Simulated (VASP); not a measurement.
Method: PBEsol GGA, VASP's PBE PAW potentials (set 64) (plane waves; VASP 6.6.1).

The input files of a VASP run:

### KPOINTS
```
k-points along high-symmetry lines
10
Line-mode
Reciprocal
  0.000000   0.000000   0.000000 ! GAMMA
  0.500000   0.000000   0.000000 ! M

  0.500000   0.000000   0.000000 ! M
  0.333333   0.333333   0.000000 ! K

  0.333333   0.333333   0.000000 ! K
  0.000000   0.000000   0.000000 ! GAMMA

  0.000000   0.000000   0.000000 ! GAMMA
  0.000000   0.000000   0.500000 ! A

  0.000000   0.000000   0.500000 ! A
  0.500000   0.000000   0.500000 ! L

  0.500000   0.000000   0.500000 ! L
  0.333333   0.333333   0.500000 ! H

  0.333333   0.333333   0.500000 ! H
  0.000000   0.000000   0.500000 ! A

  0.500000   0.000000   0.500000 ! L
  0.500000   0.000000   0.000000 ! M

  0.333333   0.333333   0.500000 ! H
  0.333333   0.333333   0.000000 ! K
```

### POSCAR
```
BaGaSnH
1
    4.5462220847    -0.0000000000     0.0000000000
   -2.2731110423     3.9371442624    -0.0000000000
   -0.0000000000     0.0000000000     5.1693347851
Ba Ga Sn H
1 1 1 1
Direct
  0.3333330000   0.6666670000   0.9991462133
  0.0000000000   0.0000000000   0.4180075989
  0.6666670000   0.3333330000   0.5417993496
  0.0000000000   0.0000000000   0.0847468383
```

INCAR:
```
ALGO = Normal
EDIFF = 1E-7
ENCUT = 400
GGA = PS
ICHARG = 11
ISMEAR = 0
LASPH = .TRUE.
LCHARG = .FALSE.
LMAXMIX = 4
LORBIT = 11
LREAL = .FALSE.
LWAVE = .FALSE.
NELM = 100
PREC = Accurate
SIGMA = 0.05
SYSTEM = BaGaSnH
```

POTCAR, in this order: Ba_sv Ga_d Sn_d H (PBE.64 set). Program: vasp_std. Read from the step before: CHGCAR.

The run wrote:

### OSZICAR
```
       N       E                     dE             d eps       ncg     rms          rms(c)
DAV:   1     0.297671339764E+03    0.29767E+03   -0.16586E+04  4175   0.195E+03
DAV:   2     0.196109274033E+02   -0.27806E+03   -0.27380E+03  4589   0.461E+02
DAV:   3    -0.128628524504E+02   -0.32474E+02   -0.32084E+02  5373   0.148E+02
DAV:   4    -0.143105586979E+02   -0.14477E+01   -0.14467E+01  6545   0.290E+01
DAV:   5    -0.143442050233E+02   -0.33646E-01   -0.33645E-01  5644   0.329E+00
DAV:   6    -0.143451327115E+02   -0.92769E-03   -0.92768E-03  6202   0.530E-01
DAV:   7    -0.143451582808E+02   -0.25569E-04   -0.25569E-04  5861   0.803E-02
DAV:   8    -0.143451591073E+02   -0.82648E-06   -0.82699E-06  6089   0.134E-02
DAV:   9    -0.143451591350E+02   -0.27674E-07   -0.27418E-07  4845   0.231E-03
   1 F= -.14345159E+02 E0= -.14345158E+02  d E =-.211772E-05
```

File OUTCAR:
```
 val. band max:        4.3269242984   @ k =   0.0000   0.0000   0.5000

 cond. band min:       4.5959461709   @ k =   0.0000   0.0000   0.5000



 k-point     1 :       0.0000    0.0000    0.0000
  band No.  band energies     occupation
      1     -23.3049      2.00000
      2     -16.3729      2.00000
      3     -16.3729      2.00000
      4     -16.2940      2.00000
      5     -16.2940      2.00000
      6     -16.2821      2.00000
      7     -10.4918      2.00000
      8     -10.4444      2.00000
      9     -10.4444      2.00000
     10     -10.4034      2.00000
     11     -10.4034      2.00000
     12      -8.6878      2.00000
     13      -8.3751      2.00000
     14      -8.3751      2.00000
     15      -5.0802      2.00000
     16      -0.0976      2.00000
     17       3.1904      2.00000
     18       3.6776      2.00000
     19       3.6776      2.00000
     20       4.9028      0.00000
     21       7.5655      0.00000
     22       7.5655      0.00000
     23       7.7823      0.00000

 k-point     2 :       0.0556    0.0000    0.0000
  band No.  band energies     occupation
      1     -23.3041      2.00000
      2     -16.3730      2.00000
      3     -16.3727      2.00000
      4     -16.2942      2.00000
      5     -16.2941      2.00000
      6     -16.2819      2.00000
      7     -10.4916      2.00000
      8     -10.4447      2.00000
      9     -10.4439      2.00000
     10     -10.4038      2.00000
     11     -10.4035      2.00000
     12      -8.6845      2.00000
     13      -8.3943      2.00000
     14      -8.3782      2.00000
     15      -5.0408      2.00000
     16      -0.1253      2.00000
     17       3.0579      2.00000
     18       3.6137      2.00000
     19       3.6595      2.00000
     20       5.1379      0.00000
     21       7.1668      0.00000
     22       7.4970      0.00000
     23       7.8336      0.00000

 k-point     3 :       0.1111    0.0000    0.0000
  band No.  band energies     occupation
...
```

The density is held fixed in this step, so its total energy and stress have no physical meaning. Unless said otherwise, spin-orbit coupling is left out, though it shifts the bands of the heavy elements here.

The structure comes from a computed database's BaGaSnH entry (P3m1); how it stands against other phases isn't given here. It was relaxed first, which changed the volume by -7 %.
